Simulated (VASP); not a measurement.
Method: PBE GGA, VASP's PBE PAW potentials (set 64) (plane waves; VASP).

VASP ran on this input.

### KPOINTS
```
Automatic mesh
0
Gamma
1 1 1
0 0 0
```

POSCAR:
```
In31P31
1.0
 11.9995217332   0.0000000000   0.0000000000
  0.0000000000  11.9995217332   0.0000000000
  0.0000000000   0.0000000000  11.9995217332
In P
31 31
Cartesian
  5.9997608666   0.0000000000   0.0000000000
  8.9996412999   2.9998804333   0.0000000000
  8.9996412999   0.0000000000   2.9998804333
  0.0000000000   0.0000000000   0.0000000000
  2.9998804333   2.9998804333   0.0000000000
  5.9997608666   5.9997608666   0.0000000000
  8.9996412999   8.9996412999   0.0000000000
  2.9998804333   0.0000000000   2.9998804333
  5.9997608666   2.9998804333   2.9998804333
  8.9996412999   5.9997608666   2.9998804333
  5.9997608666   0.0000000000   5.9997608666
  8.9996412999   2.9998804333   5.9997608666
  8.9996412999   0.0000000000   8.9996412999
  0.0000000000   5.9997608666   0.0000000000
  2.9998804333   8.9996412999   0.0000000000
  0.0000000000   2.9998804333   2.9998804333
  2.9998804333   5.9997608666   2.9998804333
  5.9997608666   8.9996412999   2.9998804333
  0.0000000000   0.0000000000   5.9997608666
  2.9998804333   2.9998804333   5.9997608666
  8.9996412999   8.9996412999   5.9997608666
  2.9998804333   0.0000000000   8.9996412999
  5.9997608666   2.9998804333   8.9996412999
  8.9996412999   5.9997608666   8.9996412999
  0.0000000000   8.9996412999   2.9998804333
  0.0000000000   5.9997608666   5.9997608666
  2.9998804333   8.9996412999   5.9997608666
  0.0000000000   2.9998804333   8.9996412999
  2.9998804333   5.9997608666   8.9996412999
  5.9997608666   8.9996412999   8.9996412999
  0.0000000000   8.9996412999   8.9996412999
  7.4997010832   1.4999402166   1.4999402166
 10.4995815166   4.4998206500   1.4999402166
 10.4995815166   1.4999402166   4.4998206500
  1.4999402166   1.4999402166   1.4999402166
  4.4998206500   4.4998206500   1.4999402166
  7.4997010832   7.4997010832   1.4999402166
 10.4995815166  10.4995815166   1.4999402166
  4.4998206500   1.4999402166   4.4998206500
 10.4995815166   7.4997010832   4.4998206500
  7.4997010832   1.4999402166   7.4997010832
 10.4995815166   4.4998206500   7.4997010832
 10.4995815166   1.4999402166  10.4995815166
  1.4999402166   7.4997010832   1.4999402166
  4.4998206500  10.4995815166   1.4999402166
  1.4999402166   4.4998206500   4.4998206500
  4.4908570072   7.5166204089   4.4526745291
  7.4997010832  10.4995815166   4.4998206500
  1.4999402166   1.4999402166   7.4997010832
  4.4856252157   4.5145680622   7.4722101790
  7.4846296840   7.5206042501   7.5357596461
 10.4995815166  10.4995815166   7.4997010832
  4.4998206500   1.4999402166  10.4995815166
  7.4997010832   4.4998206500  10.4995815166
 10.4995815166   7.4997010832  10.4995815166
  1.4999402166  10.4995815166   4.4998206500
  1.4999402166   7.4997010832   7.4997010832
  4.4998206500  10.4995815166   7.4997010832
  1.4999402166   4.4998206500  10.4995815166
  4.4998206500   7.4997010832  10.4995815166
  7.4997010832  10.4995815166  10.4995815166
  1.4999402166  10.4995815166  10.4995815166
```

INCAR:
```
SYSTEM = In31P31
PREC = Normal
ENCUT = 400
EDIFF = 1E-5
NELM = 100
ALGO = Fast
LREAL = Auto
LASPH = .TRUE.
ISMEAR = 0
SIGMA = 0.05
GGA = PE
LMAXMIX = 4
LWAVE = .TRUE.
LCHARG = .FALSE.
NELMIN = 4
ISYM = 0
NELECT = 246.0
IBRION = 2
ISIF = 2
NSW = 60
EDIFFG = -0.03
```

POTCAR, in this order: In P (PBE.64 set). Program: vasp_gam.

Task: What will the output report for the number of irreducible k-points (NKPTS), largest plane-wave count, FFT grid (NGX, NGY, NGZ)?

Result: 
```json
{
  "number of irreducible k-points (NKPTS)": "1",
  "largest_plane_wave_count": "15720",
  "FFT grid (NGX, NGY, NGZ)": "60 × 60 × 60"
}
```

The cell is a supercell with a defect, built from InP (zinc blende): vac_In-vac_P, charge +2. The run is not spin-polarised, so no state with unpaired spins was tried.
